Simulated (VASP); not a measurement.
Crystal: EuMo.

```
Eu Mo
1.0
     3.53145    0.00000    0.00000
     0.00000    3.53145    0.00000
     0.00000    0.00000    3.53145
Eu Mo
1 1
Direct
  0.50000 0.50000 0.50000
  0.00000 0.00000 0.00000
```

The cell was built by a generator and needn't be a form met in nature.

Base run:

| Quantity | Value |
| --- | --- |
| Program | VASP 6.6.1 |
| Functional | r2SCAN |
| Potentials or basis | VASP PAW PBE potentials, release 64 (Eu, Mo_sv) |
| Cutoff | 520 eV |
| k mesh | 6 × 6 × 6 |
| Occupations | fermi-dirac, width 0.05 eV |
| Spin | collinear spin, antiferromagnetic start |
| Starting moments | [8.5, -2.5] μB |

Its results: band gap on the k mesh none (metal or under the smearing width); pressure 6.0 GPa.

Problem. After a change of settings the same cell gave: band gap on the k mesh none (metal or under the smearing width); pressure -8.1 GPa. Which change was it?
A. spin from collinear spin, antiferromagnetic start to no spin polarisation; further incar settings from ALGO = Normal; EDIFF = 1e-06; NBANDS = 26 to ALGO = Normal; EDIFF = 1e-06; NBANDS = 22
B. moments at the start from [8.5, -2.5] to [7.0, -1.0]
C. spin from collinear spin, antiferromagnetic start to collinear spin, random start; moments at the start from [8.5, -2.5] to [3.35, -0.07]
D. spin from collinear spin, antiferromagnetic start to collinear spin, ferrimagnetic start; moments at the start from [8.5, -2.5] to [7.0, -0.5]

Solution. A.

Caveats: the PAW data sets were made with another functional, which shifts forces and pressure a little; without U or exact exchange the f levels are misplaced, which can close gaps and shift moments and volumes; spin-orbit coupling is left out, which moves the levels of the heavy elements (some runs).

Timing: 7 timed runs behind this (r2SCAN single point; inputs of 2 atoms) took 3.6 to 8.9 min of wall time each (median 6.9 min), on one MPI rank of Intel Xeon Platinum 8259CL (Skylake/Cascade Lake). Launch command: `mpirun -np 1 vasp_std > vasp.out`. The hosts were shared with other jobs, which can slow a run.
